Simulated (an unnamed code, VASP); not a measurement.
**Cross-check of Si27BC26 (B_C) between VASP and the unnamed code**

Wanted: the spread between two codes on one cell, functional and k mesh. Of the first pair: The structure shown is the start of the unnamed-code relaxation below; VASP solves that cell, so the two are compared at the walk's first step.

Calculated with the unnamed code; plane waves, with VASP 6.6.1 beside it; r2SCAN.

### Step 1. The starting structure

The cell holds 54 atoms: 27 Si, 26 C and 1 B. Its edges and angles: a = 9.242 Å, b = 9.242 Å, c = 9.242 Å, α = 60.0°, β = 60.0°, γ = 60.0°. It derives from SiC (SiC (F-43m)). Nearest the centre at fractional (0.417, 0.417, 0.417): B54 at 0.05 Å, Si15 at 1.85 Å, Si23 at 1.87 Å, Si14 at 1.88 Å, Si17 at 1.91 Å, C43 at 3.05 Å, C38 at 3.05 Å, C33 at 3.05 Å. The cell carries charge −1.

As a file:

```
Si C B
1.0
     0.00000    6.53489    6.53489
     6.53489    0.00000    6.53489
     6.53489    6.53489    0.00000
Si C B
27 26 1
Direct
  0.00487 0.99583 0.00258
  0.99753 0.99524 0.33829
  0.00581 0.00023 0.66184
  0.00080 0.33069 0.00588
  0.00435 0.33435 0.32717
  0.00064 0.32700 0.66856
  0.00334 0.66138 0.99802
  0.99371 0.67046 0.33544
  0.00185 0.66808 0.66992
  0.33194 0.99643 0.00645
  0.33297 0.00187 0.32739
  0.33245 0.00300 0.67043
  0.33471 0.33275 0.99431
  0.32964 0.33975 0.33200
  0.33101 0.33433 0.66226
  0.33933 0.66223 0.00016
  0.32720 0.66966 0.33678
  0.32795 0.66485 0.66987
  0.67244 0.99659 0.00113
  0.66994 0.99546 0.33760
  0.66640 0.00621 0.66263
  0.66984 0.33753 0.99496
  0.66466 0.33949 0.32926
  0.66303 0.33791 0.66273
  0.66305 0.67174 0.99622
  0.67046 0.66123 0.33158
  0.66859 0.66009 0.66839
  0.07806 0.08426 0.08230
  0.07815 0.08688 0.42047
  0.08021 0.08180 0.75655
  0.07970 0.42288 0.08335
  0.08251 0.41351 0.41419
  0.08938 0.41216 0.74969
  0.08020 0.75540 0.08511
  0.08452 0.75572 0.41267
  0.08406 0.75592 0.74600
  0.42178 0.08560 0.07960
  0.41341 0.08584 0.42159
  0.41509 0.08012 0.74825
  0.41313 0.42179 0.08558
  0.41051 0.41946 0.74979
  0.41179 0.75334 0.08745
  0.41566 0.74930 0.41225
  0.41603 0.75108 0.74445
  0.75657 0.08076 0.08071
  0.75193 0.08452 0.42003
  0.75062 0.07692 0.75321
  0.75426 0.41898 0.08264
  0.75599 0.41255 0.41432
  0.74346 0.41986 0.75159
  0.75060 0.74849 0.07852
  0.74950 0.74484 0.42230
  0.75138 0.74580 0.74722
  0.41977 0.41868 0.41809
```

### Step 2. The unnamed code: relaxation, r2SCAN

The unnamed code runs on its PAW soft_1 files.

The two programs are compared at the cell with which this relaxation starts, whose forces are those of its first step.

input.yaml reads:

```yaml
crystal:
  lattice:
    - [0.0, 2.17829624, 2.17829624]
    - [2.17829624, 0.0, 2.17829624]
    - [2.17829624, 2.17829624, 0.0]
  atoms:
    - { symbol: Si, position: [0.0, 0.0, 0.0] }
    - { symbol: C, position: [0.25, 0.25, 0.25] }
  supercell: [3, 3, 3]
  defects: [{ substitution: { at: 27, symbol: B } }]
total_charge: -1
basis:
  ecutwfc: 500
  xc_grid: 2
hamiltonian:
  xc: r2scan
  pseudopotentials: { kind: paw, paw: { folder: soft_1 } }
kpoints:
  mp_grid: { grid: [2, 2, 2], shift: [0.5, 0.5, 0.5] }
scf:
  occupations: { method: fixed }
  max_iter: 80
output:
  forces: true
  charged_corrections: { epsilon: 7.06, static_epsilon: 10.43 }
relax:
  f_tol: 0.02
  max_steps: 80
  random_displacement: { amplitude: 0.05, seed: 8433 }
checkpoint:
  write: "../qm1.relax.run"
  compress: false
  write_wavefunctions: true
  write_every: 100000
```

Command:

```sh
$ dft run input.yaml --threads 4 --pin off --max-ram 7536MiB --backend cpu --events-out ev --progress --plain --runs-dir out
```

Numbers of over 12 decimals in the logs are rounded to 6 here.

Log:

```text
Engine: dft, aarch64-unknown-linux-gnu
Pseudopotentials: kind: paw
Pseudopotential: Si, paw, valence charge 4, recommended cutoff 500 eV (meta_gga), soft_1/Si.paw
Pseudopotential: C, paw, valence charge 4, recommended cutoff 500 eV (meta_gga), soft_1/C.paw
Pseudopotential: B, paw, valence charge 3, recommended cutoff 500 eV (meta_gga), soft_1/B.paw
Functional definition: r2SCAN
  parameter k0 = 0.174
  parameter k1 = 0.065
  parameter a1 = 4.9479
  exchange = r2scan_x(k0 = k0, k1 = k1, a1 = a1)
  correlation = r2scan_c
Crystal: 54 atoms, lattice volume = 558.142 Å³
Basis set: ecut = 500 eV, 14163 PW (Γ), exchange–correlation on 144×144×144 points (8 copies of the dense FFT grid, shifted against one another)
Bands: 162, of which v1, the nominal top of the filled ones, is band 108 counted from 1 (107 counted from 0)
Symmetry: 1 space group operations
k-points: 4 of 8 (time reversal used)
Non-local potential: Si, projectors of the file, l = 0: 2, l = 1: 2, l = 2: 1
Non-local potential: C, projectors of the file, l = 0: 2, l = 1: 2, l = 2: 1
Non-local potential: B, projectors of the file, l = 0: 2, l = 1: 2, l = 2: 1
PAW form: soft (Blöchl's): semilocal exchange-correlation on the pseudo side does not see the compensation charge
PAW frozen core: Si, regenerated for the run's functional (the file was generated under x = pbe(κ = 0.804, μ = 0.219515), c = pbe(β = 0.066725))
PAW frozen core: C, regenerated for the run's functional (the file was generated under x = pbe(κ = 0.804, μ = 0.219515), c = pbe(β = 0.066725))
PAW frozen core: B, regenerated for the run's functional (the file was generated under x = pbe(κ = 0.804, μ = 0.219515), c = pbe(β = 0.066725))
PAW one-centre angular grid: Si, 302 points (default); XC on 160 Gauss nodes
PAW one-centre angular grid: C, 302 points (default); XC on 219 of its mesh's 2255 points in the sphere
PAW one-centre angular grid: B, 302 points (default); XC on 223 of its mesh's 2233 points in the sphere
Initial density: superposition of atomic densities (chi_scale 0.1, normalization cell, long waves kept (reshape's long-wave potential 0.12 eV rms))
Initial wavefunctions: pseudopotential atomic-orbital guess
Functional: x = r2scan, c = r2scan; τ floored in thin density (d = 2e-4 eV/Å³)
SCF iter   1: F=—  HF=-23986.597237 eV  |F-HF|=—  |Δ(HF+E_count)|=         —  Δρ=1.32e-1  dr2=1.23e2  dr2_τ=1.39e1  ethr=3.10e-3  ⟨swp⟩=5.0  Hψ=2284  notcnv=0  defer=201
preconditioner: auto → Resta (q_TF=auto, 2.329 Å⁻¹)  ε∞=3.9  [insulator: Δε(μ)=3.538 eV  Ē_g=13.557 eV  n_scr=112 (ndim 8)  ℏωp=23.1 eV  f_vac=0.000  ε∞_Penn≈3.9]
SCF iter   2: F=—  HF=-23956.220698 eV  |F-HF|=—  |Δ(HF+E_count)|=    3.04e1  Δρ=4.99e-2  dr2=1.42e1  dr2_τ=1.27e0  ethr=3.10e-3  ⟨swp⟩=3.2  Hψ=1442  notcnv=0  defer=195
SCF iter   3: F=—  HF=-23956.506068 eV  |F-HF|=—  |Δ(HF+E_count)|=   2.85e-1  Δρ=1.80e-2  dr2=1.23e0  dr2_τ=4.77e-2  ethr=3.10e-3  ⟨swp⟩=2.8  Hψ=961  notcnv=0  defer=205
SCF iter   4: F=—  HF=-23956.732934 eV  |F-HF|=—  |Δ(HF+E_count)|=   2.27e-1  Δρ=1.97e-3  dr2=1.75e-2  dr2_τ=3.42e-3  ethr=5.69e-4  ⟨swp⟩=3.0  Hψ=1012  notcnv=0  defer=204
SCF iter   5: F=—  HF=-23956.736810 eV  |F-HF|=—  |Δ(HF+E_count)|=   3.88e-3  Δρ=4.96e-4  dr2=9.35e-4  dr2_τ=5.85e-5  ethr=8.09e-6  ⟨swp⟩=2.8  Hψ=798  notcnv=0  defer=208
SCF iter   6: F=—  HF=-23956.737107 eV  |F-HF|=—  |Δ(HF+E_count)|=   2.97e-4  Δρ=1.09e-4  dr2=7.24e-5  dr2_τ=8.75e-6  ethr=4.33e-7  ⟨swp⟩=2.0  Hψ=943  notcnv=0  defer=208
SCF iter   7: F=-23956.737108 eV  HF=-23956.737109 eV  |F-HF|=1.57e-6  |Δ(HF+E_count)|=   2.31e-6  Δρ=3.13e-5  dr2=5.77e-6  dr2_τ=6.36e-7  ethr=4.63e-9  ⟨swp⟩=5.0  Hψ=2237  notcnv=0
SCF 1 converged in 7 iterations: F = -23956.737108 eV  dr2 = 5.77e-6
  greatest PAW one-centre occupation: 0.665 electrons in one spin orbital (limit 2), on the C atom at site 7 (counted from 0), in its partial waves of l = 0
relax step   1: F+E_penalty+E_count = -23956.73710750 eV  Δ(F+E_penalty+E_count) = +0.000e0 eV  max|allowed force component| = 2.054e0 eV/Å  Δτ_max = 0.0000 Å  (7 SCF iters, dr2 threshold 1.00e-5 eV, accepted)
Initial density: handed on by an earlier stage of this run
Initial wavefunctions: those handed on with the density
iter 1 solved again at ethr=1.62e-4 eV; its pass at ethr=3.10e-3 eV (dr2=3.49e-1 eV) is discarded
SCF iter   1: F=—  HF=-23958.166212 eV  |F-HF|=—  |Δ(HF+E_count)|=         —  Δρ=7.21e-3  dr2=3.64e-1  dr2_τ=2.78e-1  ethr=1.62e-4  ⟨swp⟩=2.0  Hψ=2148  notcnv=0  defer=195
preconditioner: auto → Resta (q_TF=auto, 2.329 Å⁻¹)  ε∞=4.3  [insulator: Δε(μ)=1.742 eV  Ē_g=12.748 eV  n_scr=112 (ndim 8)  ℏωp=23.1 eV  f_vac=0.000  ε∞_Penn≈4.3]
SCF iter   2: F=—  HF=-23958.133536 eV  |F-HF|=—  |Δ(HF+E_count)|=   3.27e-2  Δρ=3.75e-3  dr2=8.36e-2  dr2_τ=7.24e-4  ethr=1.62e-4  ⟨swp⟩=3.5  Hψ=812  notcnv=0  defer=208
[...]
k-point 2: bands = [... 104 lower, 8.8701, 8.9035, 9.3918, 9.5847, 11.5691, 12.8245, 12.8329, 13.3664, ... 50 higher]
  k-point 3: bands = [... 104 lower, 8.8700, 8.9031, 9.3918, 9.5852, 11.5691, 12.8244, 12.8329, 13.3664, ... 50 higher]
--- Relaxed structure (5 steps of the walk, 5 accepted, 0 SCFs on fresh bases) ---
  F+E_penalty+E_count = -23958.55919802 eV   max|allowed force component| = 5.882e-3 eV/Å
  atoms:
    - { symbol: Si, position: [8.032756486408603e-5, 0.000330109, -3.509189334975521e-5] }
    - { symbol: C, position: [0.083373, 0.083638, 0.083252] }
    - { symbol: Si, position: [-0.000500999, -0.000253921, 0.333586] }
    - { symbol: C, position: [0.083372, 0.083631, 0.416219] }
    - { symbol: Si, position: [8.754768244718453e-5, 0.000343906, 0.666026] }
    - { symbol: C, position: [0.083359, 0.083633, 0.749737] }
    - { symbol: Si, position: [-0.000506463, 0.333980, -0.00064051] }
    - { symbol: C, position: [0.083382, 0.416611, 0.083245] }
    - { symbol: Si, position: [-0.000491177, 0.333966, 0.333587] }
    - { symbol: C, position: [0.081320, 0.416632, 0.416227] }
    - { symbol: Si, position: [0.000351137, 0.334325, 0.665858] }
    - { symbol: C, position: [0.081290, 0.416622, 0.752330] }
    - { symbol: Si, position: [9.093795582221231e-5, 0.666413, -4.503676922967825e-5] }
    - { symbol: C, position: [0.083365, 0.750138, 0.083231] }
    - { symbol: Si, position: [0.000354911, 0.666246, 0.333939] }
    - { symbol: C, position: [0.081292, 0.752714, 0.416230] }
    - { symbol: Si, position: [0.000342547, 0.666267, 0.665852] }
    - { symbol: C, position: [0.083359, 0.750129, 0.749734] }
    - { symbol: Si, position: [0.333722, -0.000251701, -0.000635187] }
    - { symbol: C, position: [0.416342, 0.083635, 0.083252] }
    - { symbol: Si, position: [0.333711, -0.000238688, 0.333592] }
    - { symbol: C, position: [0.416361, 0.081578, 0.416223] }
    - { symbol: Si, position: [0.334073, 0.000611806, 0.665870] }
    - { symbol: C, position: [0.416354, 0.081544, 0.752328] }
    - { symbol: Si, position: [0.333713, 0.333973, -0.000618379] }
    - { symbol: C, position: [0.416358, 0.416624, 0.081191] }
    - { symbol: Si, position: [0.332787, 0.333051, 0.332656] }
    - { symbol: B, position: [0.416658, 0.416885, 0.416511] }
    - { symbol: Si, position: [0.332706, 0.332993, 0.668036] }
    - { symbol: C, position: [0.416344, 0.416601, 0.752298] }
    - { symbol: Si, position: [0.334055, 0.666241, 0.00023691] }
    - { symbol: C, position: [0.416356, 0.752715, 0.081162] }
    - { symbol: Si, position: [0.332706, 0.668432, 0.332585] }
    - { symbol: C, position: [0.416337, 0.752682, 0.416212] }
    - { symbol: Si, position: [0.334043, 0.666256, 0.665849] }
    - { symbol: C, position: [0.416523, 0.750227, 0.749840] }
    - { symbol: Si, position: [0.666159, 0.000351925, -4.2080134016797555e-5] }
    - { symbol: C, position: [0.749862, 0.083632, 0.083245] }
    - { symbol: Si, position: [0.665989, 0.000620827, 0.333932] }
    - { symbol: C, position: [0.752466, 0.081546, 0.416226] }
    - { symbol: Si, position: [0.666009, 0.00060014, 0.665858] }
    - { symbol: C, position: [0.749862, 0.083627, 0.749734] }
    - { symbol: Si, position: [0.665991, 0.334321, 0.000226834] }
    - { symbol: C, position: [0.752458, 0.416617, 0.081162] }
    - { symbol: Si, position: [0.668170, 0.332974, 0.332587] }
    - { symbol: C, position: [0.752437, 0.416600, 0.416210] }
    - { symbol: Si, position: [0.665979, 0.334306, 0.665852] }
    - { symbol: C, position: [0.749970, 0.416785, 0.749841] }
    - { symbol: Si, position: [0.665994, 0.666254, 0.000222441] }
    - { symbol: C, position: [0.749867, 0.750130, 0.083232] }
    - { symbol: Si, position: [0.665978, 0.666244, 0.333927] }
    - { symbol: C, position: [0.749983, 0.750231, 0.416379] }
    - { symbol: Si, position: [0.666591, 0.666854, 0.666454] }
    - { symbol: C, position: [0.749974, 0.750237, 0.749842] }
```

Run time: 2 min. Hardware: 4 threads of Arm Neoverse V1, shared host; peak memory 2.7 GiB.

### Step 3. VASP: single point, r2SCAN, start cell, pair 1

The same cell, functional and mesh now go to VASP, with its own data sets.

Lines of VASP's logs that name or quote its potential files are left out.

INCAR reads:

```
SYSTEM = Si27BC26
PREC = Accurate
ENCUT = 580
EDIFF = 1E-06
NELM = 120
ISMEAR = 0
SIGMA = 0.01
LREAL = Auto
ALGO = Normal
METAGGA = R2SCAN
LASPH = .TRUE.
NELECT = 216
NBANDS = 152
LORBIT = 11
LWAVE = .FALSE.
LCHARG = .FALSE.
ISIF = 2
ISYM = 0
GGA_COMPAT = .FALSE.
EFERMI = MIDGAP
LMIXTAU = .TRUE.
KPAR = 4
```

POSCAR reads:

```
Si27BC26
1.0
    0.0000000000      6.5348887282      6.5348887282
    6.5348887282      0.0000000000      6.5348887282
    6.5348887282      6.5348887282      0.0000000000
Si C B
27 26 1
Direct
    0.0048709322      0.9958331349      0.0025809162
    0.9975292617      0.9952390926      0.3382949721
    0.0058094333      0.0002273948      0.6618427918
    0.0007968001      0.3306907110      0.0058838033
    0.0043497298      0.3343492278      0.3271723650
    0.0006427806      0.3269984523      0.6685647884
    0.0033374708      0.6613768313      0.9980169517
    0.9937106045      0.6704633670      0.3354350152
    0.0018549666      0.6680828368      0.6699169920
    0.3319360268      0.9964293195      0.0064525965
    0.3329743000      0.0018699630      0.3273925676
    0.3324535566      0.0030018874      0.6704276358
    0.3347123556      0.3327545564      0.9943091609
    0.3296427972      0.3397519212      0.3320044289
    0.3310125222      0.3343337723      0.6622631509
    0.3393259001      0.6622322399      0.0001566974
    0.3272019753      0.6696590687      0.3367823985
    0.3279495014      0.6648484283      0.6698713141
    0.6724435844      0.9965927499      0.0011336077
    0.6699398692      0.9954615142      0.3376010812
    0.6663975748      0.0062077568      0.6626252076
    0.6698366540      0.3375348979      0.9949598224
    0.6646615085      0.3394917790      0.3292603883
    0.6630347019      0.3379078194      0.6627327840
    0.6630532944      0.6717447967      0.9962159264
    0.6704644382      0.6612326054      0.3315775662
    0.6685931745      0.6600877504      0.6683908758
    0.0780639918      0.0842593536      0.0823044618
    0.0781493796      0.0868757715      0.4204682917
    0.0802131485      0.0817987914      0.7565473883
    0.0796992912      0.4228785087      0.0833530642
    0.0825079848      0.4135078059      0.4141896844
    0.0893836183      0.4121598870      0.7496938668
    0.0802017482      0.7554014621      0.0851123138
    0.0845212555      0.7557184530      0.4126748155
    0.0840582790      0.7559186859      0.7460009960
    0.4217822391      0.0855983970      0.0795950814
    0.4134051263      0.0858405588      0.4215898104
    0.4150923777      0.0801241646      0.7482490832
    0.4131279219      0.4217892782      0.0855847778
    0.4105072193      0.4194617711      0.7497939450
    0.4117855884      0.7533386114      0.0874498440
    0.4156634662      0.7492963849      0.4122482589
    0.4160317204      0.7510756807      0.7444464936
    0.7565689648      0.0807569986      0.0807121624
    0.7519321605      0.0845212555      0.4200325536
    0.7506206615      0.0769172240      0.7532103001
    0.7542572192      0.4189824975      0.0826402748
    0.7559865524      0.4125485700      0.4143186078
    0.7434632328      0.4198639968      0.7515897675
    0.7505975548      0.7484946880      0.0785190875
    0.7494959293      0.7448445876      0.4222977031
    0.7513848673      0.7457993093      0.7472238171
    0.4197723349      0.4186789728      0.4180919697
```

KPOINTS reads:

```
Points of the shifted mesh
8
Reciprocal
 0.2500000000  0.2500000000  0.2500000000 1
 0.2500000000  0.2500000000  0.7500000000 1
 0.2500000000  0.7500000000  0.2500000000 1
 0.2500000000  0.7500000000  0.7500000000 1
 0.7500000000  0.2500000000  0.2500000000 1
 0.7500000000  0.2500000000  0.7500000000 1
 0.7500000000  0.7500000000  0.2500000000 1
 0.7500000000  0.7500000000  0.7500000000 1
```

The projector-augmented-wave data sets are Si, C and B (PBE family, release 64).

Command:

```sh
$ mpirun -np 8 vasp_std
```

Log:

```text
[banner, memory and clock lines left out]
running    8 mpi-ranks, on    1 nodes
[...]
|                                                                             |
|           W    W    AA    RRRRR   N    N  II  N    N   GGGG   !!!           |
|           W    W   A  A   R    R  NN   N  II  NN   N  G    G  !!!           |
|           W    W  A    A  R    R  N N  N  II  N N  N  G       !!!           |
|           W WW W  AAAAAA  RRRRR   N  N N  II  N  N N  G  GGG   !            |
|           WW  WW  A    A  R   R   N   NN  II  N   NN  G    G                |
|           W    W  A    A  R    R  N    N  II  N    N   GGGG   !!!           |
|                                                                             |
|     For optimal performance we recommend to set                             |
|       NCORE = 2 up to number-of-cores-per-socket                            |
|     NCORE specifies how many cores store one orbital (NPAR=cpu/NCORE).      |
|     This setting can greatly improve the performance of VASP for DFT.       |
[...]
DAV:   5    -0.589095558525E+03   -0.35001E-01   -0.34963E-01  3008   0.136E+00BRMIX: very serious problems
 the old and the new charge density differ
 old charge density:   215.00000 new  216.00000
BRMIX: very serious problems
 the old and the new charge density differ
 old charge density:   215.00000 new  216.00000
BRMIX: very serious problems
 the old and the new charge density differ
 old charge density:   215.00000 new  216.00000
BRMIX: very serious problems
 the old and the new charge density differ
 old charge density:   215.00000 new  216.00000
    0.481E+01
DAV:   6    -0.526188323059E+03    0.62907E+02   -0.14574E+02  2792   0.231E+01    0.272E+01
DAV:   7    -0.499223869231E+03    0.26964E+02   -0.10926E+01  2808   0.815E+00    0.109E+01
DAV:   8    -0.503196017910E+03   -0.39721E+01   -0.13253E+01  2848   0.872E+00    0.601E+00
DAV:   9    -0.505175612535E+03   -0.19796E+01   -0.32083E+00  2744   0.510E+00    0.204E+00
[...]
DAV:  22    -0.506596468910E+03   -0.31963E-04   -0.10605E-04  2896   0.272E-02    0.552E-02
DAV:  23    -0.506596473162E+03   -0.42527E-05   -0.13764E-05  2848   0.115E-02    0.442E-03
DAV:  24    -0.506596472423E+03    0.73964E-06   -0.13221E-06  1720   0.368E-03
   1 F= -.50659647E+03 E0= -.50659647E+03  d E =0.000000E+00
```

From OUTCAR (step 3):

```text
  Total       19.6638233     19.7992766     20.5619593     -1.0139320     -2.4192116      0.4849850
  in kB       56.4461023     56.8349285     59.0242519     -2.9105483     -6.9444820      1.3921764
  external PRESSURE =      57.4350942 kB  Pullay stress =       0.0000000 kB

 POSITION                                       TOTAL-FORCE (eV/Angst)
 -----------------------------------------------------------------------------------
      6.52452      0.04870      6.53949         0.253478     -1.264284     -0.256572
      8.71450      8.72946     13.02252         0.684412     -0.719627      1.098272
      4.32655      4.36303      0.03945         1.510421     -0.104748     -0.649591
      2.19948      0.04366      2.16623        -0.651630     -1.357217      0.421502
      4.32297      2.16646      2.21336         1.050543      0.346832     -0.869468
      6.50589      4.37320      2.14110         0.661070     -0.494071      0.877598
     10.84395      6.54374      4.34383         1.868437     -0.844585      1.170084
      6.57343      8.68582     10.87519        -0.918988      1.058648      0.259611
      8.74368      4.38996      4.37797        -1.265618     -0.777203     -0.647075
      6.55372      2.21133      8.68072        -0.546055     -1.197397      0.876451
      2.15169      4.31542      2.18817         1.030129      1.585716     -0.013285
      4.40079      6.55372      2.19216        -1.362854     -0.852066     -0.647997
      8.67221      8.68501      4.36182         1.181966      0.589380      0.623528
      4.38985      4.32379      4.37442        -0.302152      1.136585     -0.228069
[...]
-----------------------------------------------------------------------------------
    total drift:                               -0.017002      0.018261      0.006471

  FREE ENERGIE OF THE ION-ELECTRON SYSTEM (eV)
  ---------------------------------------------------
  free  energy   TOTEN  =      -506.5964724227 eV

  energy  without entropy=     -506.5964724227  energy(sigma->0) =     -506.59647242

[... 1 further part left out ...]
```

The cell is charged against a uniform background.

The run ends at a pressure of 5.74 GPa, with forces up to 2.4 eV/Å.

### Step 4. Comparison

Known differences besides the potentials themselves: VASP keeps PBE cores, the unnamed code makes them for the functional; fixed occupations in the unnamed code, narrow Gaussian smearing in VASP; the cutoff is 500 eV in the unnamed code and 580 eV in VASP (PREC = Accurate, projectors in real space). Total energies have different zeros and are not compared.

Forces on 8 of the 54 atoms, those with the largest forces and the largest differences (eV/Å; atoms numbered as in POSCAR):

| atom | unnamed code x, y, z | VASP x, y, z |
| --- | --- | --- |
| Si7 | 1.879, -0.847, 1.177 | 1.868, -0.845, 1.170 |
| C28 | 0.770, 1.865, 0.684 | 0.769, 1.860, 0.683 |
| C29 | -1.803, -0.354, 0.780 | -1.802, -0.354, 0.782 |
| C31 | -1.865, 0.959, -0.275 | -1.862, 0.960, -0.278 |
| C33 | 1.437, -0.872, -1.008 | 1.431, -0.863, -1.001 |
| C35 | 0.474, 0.117, -1.775 | 0.471, 0.119, -1.762 |
| C39 | 1.569, 1.610, 0.585 | 1.568, 1.601, 0.584 |
| C40 | -2.054, -0.093, -0.303 | -2.047, -0.091, -0.306 |

The forces differ by 4.1 meV/Å r.m.s., which is 0.5 % of the r.m.s. force of 0.848 eV/Å (both taken over all components). The cell carries a charge of -1 e against a uniform background, so its pressure also hangs on how the neutralising background is counted, and in a defect's cell a gap may be the spacing between its levels.

(Part 1 of 2 ends here.)

[Lines on the potential files, build, host, timing and source positions are cut from VASP's logs without a mark.]

[Logs are printed without paths, hosts, clocks, repeated set-up lines and the standing remarks that a program may print on its own settings, such as how far it seeks lower states.]

[Hosts, paths, dates, database ids (printed as entryN), source tags and the programs' standing remarks are cut or masked in the printed files.]

[VASP runs that did not converge can be left out without a line of their own.]
